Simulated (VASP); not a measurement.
These are revPBE GGA, VASP's PBE PAW potentials (set 64) (plane waves; VASP 6.6.1) values and carry that method's errors.

A VASP calculation is set up with these files.

POSCAR:
```
KZnF3
1
    4.1502657872     0.0000000000     0.0000000000
    0.0000000000     4.1502657872     0.0000000000
    0.0000000000     0.0000000000     4.1502657872
K Zn F
1 1 3
Direct
  0.0000000000   0.0000000000   0.0000000000
  0.5000000000   0.5000000000   0.5000000000
  0.5000000000   0.0000000000   0.5000000000
  0.0000000000   0.5000000000   0.5000000000
  0.5000000000   0.5000000000   0.0000000000
```

### KPOINTS
```
Automatic mesh
0
gamma
5 5 5
0 0 0
```

INCAR:
```
GGA = RE   # revPBE
EDIFF = 1E-7
PREC = Accurate
LWAVE = .FALSE.
LREAL = .FALSE.
ISMEAR = 0   # Gaussian
LASPH = .TRUE.   # aspherical one-centre terms
SYSTEM = KZnF3
ALGO = Normal   # blocked Davidson
ENCUT = 520   # plane-wave cut-off (eV)
ISIF = 2
NELM = 100
LCHARG = .FALSE.
SIGMA = 0.05
LMAXMIX = 4
```

POTCAR, in this order: K_sv Zn F (PBE.64 set). Program: vasp_std.

Output of the run:

OUTCAR:
```
 ion  position               nearest neighbor table
   1  0.000  0.000  0.000-
   2  0.500  0.500  0.500-   3 2.08   4 2.08   5 2.08   5 2.08   3 2.08   4 2.08
   3  0.500  0.000  0.500-   2 2.08   2 2.08
   4  0.000  0.500  0.500-   2 2.08   2 2.08
   5  0.500  0.500  0.000-   2 2.08   2 2.08
  LATTYP: Found a simple cubic cell.
 ALAT       =     4.1502657872
 Subroutine PRICEL returns:
 Original cell was already a primitive cell.
 Subroutine GETGRP returns: Found 48 space group operations
The static configuration has the point symmetry O_h .
The dynamic configuration has the point symmetry O_h .
 Subroutine INISYM returns: Found 48 space group operations
 Subroutine IBZKPT returns following result:
 Found     10 irreducible k-points:

 Following reciprocal coordinates:
            Coordinates               Weight
  0.000000  0.000000  0.000000      1.000000
  0.200000  0.000000  0.000000      6.000000
  0.400000  0.000000  0.000000      6.000000
  0.200000  0.200000  0.000000     12.000000
  0.400000  0.200000  0.000000     24.000000
  0.400000  0.400000  0.000000     12.000000
  0.200000  0.200000  0.200000      8.000000
  0.400000  0.200000  0.200000     24.000000
  0.400000  0.400000  0.200000     24.000000
  0.400000  0.400000  0.400000      8.000000
   k-points           NKPTS =     10   k-points in BZ     NKDIM =     10   number of bands    NBANDS=     25
   number of dos      NEDOS =    301   number of ions     NIONS =      5
   total plane-waves  NPLWV =  32768
   dimension x,y,z NGX =    32 NGY =   32 NGZ =   32
   dimension x,y,z NGXF=    64 NGYF=   64 NGZF=   64
   ions per type =               1   1   3
   PREC   = accura    normal or accurate (medium, high low for compatibility)
   ISTART =      0    job   : 0-new  1-cont  2-samecut
   ICHARG =      2    charge: 1-file 2-atom 10-const
   ISPIN  =      1    spin polarized calculation?
   LNONCOLLINEAR =      F non collinear calculations
...
```

**OSZICAR**
```
       N       E                     dE             d eps       ncg     rms          rms(c)
DAV:   1     0.436033221388E+03    0.43603E+03   -0.22666E+04   500   0.196E+03
DAV:   2     0.135983511451E+02   -0.42243E+03   -0.41138E+03   589   0.473E+02
DAV:   3    -0.206358705447E+02   -0.34234E+02   -0.34111E+02   582   0.151E+02
DAV:   4    -0.214541036375E+02   -0.81823E+00   -0.81703E+00   832   0.208E+01
DAV:   5    -0.214615278470E+02   -0.74242E-02   -0.74229E-02   648   0.162E+00    0.112E+01
DAV:   6    -0.189991708767E+02    0.24624E+01   -0.89667E+00   716   0.410E+01    0.643E+00
DAV:   7    -0.190854598619E+02   -0.86289E-01   -0.16416E+00   518   0.882E+00    0.424E+00
DAV:   8    -0.191206961054E+02   -0.35236E-01   -0.63918E-01   605   0.166E+01    0.170E+00
DAV:   9    -0.190809427040E+02    0.39753E-01   -0.10390E-01   774   0.957E+00    0.686E-01
DAV:  10    -0.190781174277E+02    0.28253E-02   -0.10828E-01   749   0.805E+00    0.368E-01
DAV:  11    -0.190774240510E+02    0.69338E-03   -0.20347E-02   734   0.211E+00    0.860E-02
DAV:  12    -0.190775520733E+02   -0.12802E-03   -0.99362E-04   566   0.238E-01    0.845E-02
DAV:  13    -0.190775533164E+02   -0.12432E-05   -0.16228E-05   759   0.230E-02    0.840E-02
DAV:  14    -0.190775087940E+02    0.44522E-04   -0.30226E-04   584   0.664E-01    0.577E-02
DAV:  15    -0.190776947931E+02   -0.18600E-03   -0.64559E-04   584   0.689E-01    0.104E-01
DAV:  16    -0.190776454683E+02    0.49325E-04   -0.12298E-04   577   0.158E-01    0.808E-02
DAV:  17    -0.190776147220E+02    0.30746E-04   -0.23315E-05   671   0.722E-02    0.661E-02
DAV:  18    -0.190775867328E+02    0.27989E-04   -0.31053E-05   600   0.155E-01    0.440E-02
DAV:  19    -0.190775777999E+02    0.89329E-05   -0.13102E-05   683   0.678E-02    0.328E-02
DAV:  20    -0.190775793680E+02   -0.15681E-05   -0.21116E-06   620   0.256E-02    0.357E-02
DAV:  21    -0.190775679055E+02    0.11462E-04   -0.33454E-05   558   0.158E-01    0.111E-02
DAV:  22    -0.190775677034E+02    0.20216E-06   -0.51287E-06   556   0.183E-02    0.824E-03
DAV:  23    -0.190775676311E+02    0.72250E-07   -0.78164E-08   371   0.421E-03
   1 F= -.19077568E+02 E0= -.19077568E+02  d E =-.177891E-16
```

OUTCAR:
```
------------------------ aborting loop because EDIFF is reached ----------------------------------------
  FORCE on cell =-STRESS in cart. coord.  units (eV):
  Direction    XX          YY          ZZ          XY          YZ          ZX
  --------------------------------------------------------------------------------------
  Total        0.8954862      0.8954862      0.8954862      0.0000000      0.0000000     -0.0000000
  in kB       20.0697393     20.0697393     20.0697393      0.0000000      0.0000000     -0.0000000
  external PRESSURE =      20.0697393 kB  Pullay stress =       0.0000000 kB
  volume of cell :       71.49
      direct lattice vectors                 reciprocal lattice vectors
     4.150265787  0.000000000  0.000000000     0.240948424  0.000000000  0.000000000
     0.000000000  4.150265787  0.000000000     0.000000000  0.240948424  0.000000000
     0.000000000  0.000000000  4.150265787     0.000000000  0.000000000  0.240948424
 POSITION                                       TOTAL-FORCE (eV/Angst)
 -----------------------------------------------------------------------------------
      0.00000      0.00000      0.00000         0.000000      0.000000      0.000000
      2.07513      2.07513      2.07513         0.000000      0.000000      0.000000
      2.07513      0.00000      2.07513         0.000000      0.000000      0.000000
      0.00000      2.07513      2.07513         0.000000      0.000000      0.000000
      2.07513      2.07513      0.00000         0.000000      0.000000      0.000000
 -----------------------------------------------------------------------------------
    total drift:                                0.000000     -0.000000     -0.000000
  FREE ENERGIE OF THE ION-ELECTRON SYSTEM (eV)
  ---------------------------------------------------
  free  energy   TOTEN  =       -19.0775676311 eV

  energy  without entropy=      -19.0775676311  energy(sigma->0) =      -19.07756763
```
(Selected blocks of OUTCAR.)

### OUTCAR
```
 val. band max:       -1.4937206888   @ k =   0.4000   0.4000   0.0000

 cond. band min:       2.4450074326   @ k =   0.0000   0.0000   0.0000


 Fermi energy:        -1.2061180163

 k-point     1 :       0.0000    0.0000    0.0000
  band No.  band energies     occupation
      1     -28.3149      2.00000
      2     -22.4177      2.00000
      3     -21.8940      2.00000
      4     -21.8940      2.00000
      5     -11.7529      2.00000
      6     -11.7529      2.00000
      7     -11.7529      2.00000
      8      -4.8603      2.00000
      9      -4.8603      2.00000
     10      -4.8603      2.00000
     11      -4.5832      2.00000
     12      -4.5832      2.00000
     13      -4.5832      2.00000
     14      -4.3088      2.00000
     15      -4.3088      2.00000
     16      -2.9197      2.00000
     17      -2.9197      2.00000
     18      -2.9197      2.00000
     19      -2.7618      2.00000
     20      -2.7618      2.00000
     21      -2.7618      2.00000
     22       2.4450      0.00000
     23       7.8623      0.00000
     24       7.8623      0.00000
     25       8.1688      0.00000

 k-point     2 :       0.2000    0.0000    0.0000
  band No.  band energies     occupation
      1     -28.3102      2.00000
      2     -22.3767      2.00000
      3     -21.9288      2.00000
      4     -21.8927      2.00000
      5     -11.7561      2.00000
      6     -11.7426      2.00000
      7     -11.7426      2.00000
      8      -5.5828      2.00000
      9      -4.8727      2.00000
     10      -4.8727      2.00000
     11      -4.6257      2.00000
     12      -4.6257      2.00000
     13      -4.5821      2.00000
     14      -4.3086      2.00000
     15      -3.7901      2.00000
     16      -2.9803      2.00000
     17      -2.8985      2.00000
     18      -2.8985      2.00000
     19      -2.8627      2.00000
     20      -2.7558      2.00000
     21      -2.7558      2.00000
     22       3.1583      0.00000
     23       7.9343      0.00000
...
```

The compound is KZnF3 in the cubic perovskite structure. This cell is one point of a volume scan, at 0.97 of the reference volume.
